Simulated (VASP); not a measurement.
Method: PBE GGA with spin-orbit coupling, VASP's PBE PAW potentials (set 64) (plane waves; VASP 6.6.1).

The input files of a VASP run:

### KPOINTS
```
Automatic mesh
0
Gamma
9 9 5
0 0 0
```

**POSCAR**
```
Dy
3.5787290
  1.0000000000   0.0000000000   0.0000000000
 -0.5000001397   0.8660253403   0.0000000000
  0.0000000000   0.0000000000   1.5317284433
Dy
2
Direct
  0.3333330000   0.6666670000   0.2500000000
  0.6666670000   0.3333330000   0.7500000000
```

INCAR:
```
! general
SYSTEM         =  Dy
PREC           =  Accurate
ENCUT          =  300
LREAL          =  .FALSE.
LASPH          =  .TRUE.

! electronic loop
EDIFF          =  1E-6
NELM           =  100
ALGO           =  Normal
LMAXMIX        =  6

! smearing
ISMEAR         =  0
SIGMA          =  0.1

! functional
GGA            =  PE
GGA_COMPAT     =  .FALSE.

! spin
LSORBIT        =  .TRUE.
LNONCOLLINEAR  =  .TRUE.

! ions
ISIF           =  2

! output
LWAVE          =  .FALSE.
LCHARG         =  .FALSE.
LORBIT         =  11
```

POTCAR, in this order: Dy (PBE.64 set). Program: vasp_ncl. The INCAR's line for the spin-polarised start is left out here.

The resulting files:

File OSZICAR:
```
       N       E                     dE             d eps       ncg     rms          rms(c)
DAV:   1     0.354150516410E+03    0.35415E+03   -0.84691E+03  6420   0.264E+03
DAV:   2     0.916801390558E+02   -0.26247E+03   -0.22271E+03  6636   0.467E+02
DAV:   3     0.333214085993E+01   -0.88348E+02   -0.83101E+02  5552   0.188E+02
DAV:   4    -0.143725831568E+02   -0.17705E+02   -0.17159E+02  9114   0.776E+01
DAV:   5    -0.162566580830E+02   -0.18841E+01   -0.18560E+01  9780   0.298E+01    0.481E+01
DAV:   6    -0.360812140900E+02   -0.19825E+02   -0.63283E+01  6222   0.176E+02    0.158E+02
DAV:   7    -0.227282195101E+02    0.13353E+02   -0.11366E+01  6730   0.305E+01    0.107E+02
DAV:   8    -0.169749487012E+02    0.57533E+01   -0.17776E+01  6968   0.351E+01    0.443E+01
DAV:   9    -0.180089556736E+02   -0.10340E+01   -0.45348E+00  6958   0.231E+01    0.358E+01
DAV:  10    -0.190050753008E+02   -0.99612E+00   -0.71573E+00  6118   0.352E+01    0.356E+01
DAV:  11    -0.182780511136E+02    0.72702E+00   -0.10622E+00  9418   0.144E+01    0.362E+01
DAV:  12    -0.179264220366E+02    0.35163E+00   -0.59718E-01  9288   0.692E+00    0.283E+01
DAV:  13    -0.174452552173E+02    0.48117E+00   -0.39991E-01  7278   0.110E+01    0.195E+01
DAV:  14    -0.174240125427E+02    0.21243E-01   -0.69555E-01  8508   0.118E+01    0.153E+01
DAV:  15    -0.175110924631E+02   -0.87080E-01   -0.10864E-01  9020   0.532E+00    0.141E+01
DAV:  16    -0.174141384824E+02    0.96954E-01   -0.11126E-01  7854   0.465E+00    0.112E+01
DAV:  17    -0.174791128923E+02   -0.64974E-01   -0.11791E-01  8432   0.462E+00    0.876E+00
DAV:  18    -0.175489839380E+02   -0.69871E-01   -0.98414E-02  8622   0.602E+00    0.555E+00
DAV:  19    -0.175510667239E+02   -0.20828E-02   -0.18215E-02  8694   0.283E+00    0.385E+00
DAV:  20    -0.175351329592E+02    0.15934E-01   -0.91988E-03  8776   0.224E+00    0.283E+00
DAV:  21    -0.175203834456E+02    0.14750E-01   -0.85919E-03  8014   0.299E+00    0.209E+00
DAV:  22    -0.175116157002E+02    0.87677E-02   -0.10106E-02  8610   0.217E+00    0.137E+00
DAV:  23    -0.175118185130E+02   -0.20281E-03   -0.89176E-03  9100   0.977E-01    0.123E+00
DAV:  24    -0.175124931850E+02   -0.67467E-03   -0.14607E-03  9228   0.302E-01    0.121E+00
DAV:  25    -0.175125585336E+02   -0.65349E-04   -0.45702E-04  8736   0.200E-01    0.114E+00
DAV:  26    -0.175127651496E+02   -0.20662E-03   -0.15083E-03  7388   0.439E-01    0.866E-01
DAV:  27    -0.175130800416E+02   -0.31489E-03   -0.88881E-04  7388   0.476E-01    0.667E-01
DAV:  28    -0.175130687230E+02    0.11319E-04   -0.49812E-04  6722   0.441E-01    0.444E-01
DAV:  29    -0.175129706395E+02    0.98084E-04   -0.46799E-04  7246   0.329E-01    0.266E-01
DAV:  30    -0.175130157544E+02   -0.45115E-04   -0.11147E-03  6132   0.250E-01    0.173E-01
DAV:  31    -0.175129863800E+02    0.29374E-04   -0.34931E-04  7154   0.230E-01    0.983E-02
DAV:  32    -0.175129808424E+02    0.55376E-05   -0.66260E-05  7222   0.990E-02    0.769E-02
DAV:  33    -0.175129909187E+02   -0.10076E-04   -0.85032E-05  6528   0.911E-02    0.758E-02
DAV:  34    -0.175130013852E+02   -0.10467E-04   -0.32633E-04  5804   0.105E-01    0.557E-02
DAV:  35    -0.175129774828E+02    0.23902E-04   -0.22049E-04  5820   0.100E-01    0.154E-02
DAV:  36    -0.175129747642E+02    0.27186E-05   -0.39931E-05  7048   0.510E-02    0.226E-02
DAV:  37    -0.175129763236E+02   -0.15593E-05   -0.46492E-06  6052   0.185E-02    0.212E-02
DAV:  38    -0.175129746800E+02    0.16436E-05   -0.83407E-06  4792   0.164E-02    0.159E-02
DAV:  39    -0.175129751100E+02   -0.43004E-06   -0.37605E-06  4368   0.126E-02
   1 F= -.17512975E+02 E0= -.17479517E+02  d E =-.669161E-01  mag=    -0.0000     0.0000     9.1819
```

File OUTCAR:
```
------------------------ aborting loop because EDIFF is reached ----------------------------------------
  FORCE on cell =-STRESS in cart. coord.  units (eV):
  Direction    XX          YY          ZZ          XY          YZ          ZX
  --------------------------------------------------------------------------------------
  Total        0.4357518      0.4357517      1.6142945      0.0000299     -0.0000000      0.0000000
  in kB       11.4828826     11.4828809     42.5397104      0.0007889     -0.0000000      0.0000000
  external PRESSURE =      21.8351580 kB  Pullay stress =       0.0000000 kB
  volume of cell :       60.80
      direct lattice vectors                 reciprocal lattice vectors
     3.578729000  0.000000000  0.000000000     0.279428814  0.161328358  0.000000000
    -1.789365000  3.099270000  0.000000000     0.000000000  0.322656626  0.000000000
     0.000000000  0.000000000  5.481641000     0.000000000  0.000000000  0.182427124
 POSITION                                       TOTAL-FORCE (eV/Angst)
 -----------------------------------------------------------------------------------
     -0.00000      2.06618      1.37041        -0.000000     -0.000000      0.000000
      1.78937      1.03309      4.11123         0.000000      0.000000      0.000000
 -----------------------------------------------------------------------------------
    total drift:                               -0.002229      0.000946     -0.001322
  FREE ENERGIE OF THE ION-ELECTRON SYSTEM (eV)
  ---------------------------------------------------
  free  energy   TOTEN  =       -17.5129751100 eV

  energy  without entropy=      -17.4460590538  energy(sigma->0) =      -17.47951708

 total charge

# of ion       s       p       d       f       tot
--------------------------------------------------
    1        2.167   5.862   0.534   9.293  17.856
    2        2.167   5.862   0.534   9.293  17.856
--------------------------------------------------
tot          4.335  11.723   1.068  18.587  35.713

 magnetization (x)

# of ion       s       p       d       f       tot
--------------------------------------------------
    1       -0.000   0.000   0.000   0.000  -0.000
    2       -0.000  -0.000   0.000   0.000  -0.000
--------------------------------------------------
tot         -0.000  -0.000   0.000   0.000  -0.000

 magnetization (y)

# of ion       s       p       d       f       tot
--------------------------------------------------
    1        0.000   0.000   0.000  -0.000   0.000
    2        0.000  -0.000   0.000   0.000  -0.000
--------------------------------------------------
tot          0.000   0.000   0.000  -0.000   0.000

 magnetization (z)

# of ion       s       p       d       f       tot
--------------------------------------------------
    1        0.009  -0.043   0.049   4.468   4.483
    2        0.009  -0.043   0.049   4.468   4.483
--------------------------------------------------
tot          0.018  -0.085   0.098   8.936   8.966

 Ion:    1  E_soc:     -1.8685607

 Ion:    2  E_soc:     -1.8685607
```
(Selected blocks of OUTCAR.)

At this cut-off the stress carries a Pulay error, which pulls relaxed volumes low. The run starts ferromagnetic, with 5 μB per atom along c. The 4f electrons are in the valence without a Hubbard U, and plain PBE puts partly filled 4f bands at the Fermi level, where real Dy has a localised 4f shell; energy, stress and moments carry this error. The printed moments are spin only, without the large orbital part.

The structure comes from a computed database's Dy entry; how it stands against other phases isn't given here. The cell was not relaxed at this level. The run is one of a series of settings (GGA_COMPAT = .FALSE., ISPIN removed, LNONCOLLINEAR = .TRUE., LSORBIT = .TRUE., another spin-polarised start, program vasp_ncl against the base run), some of them coarse on purpose.
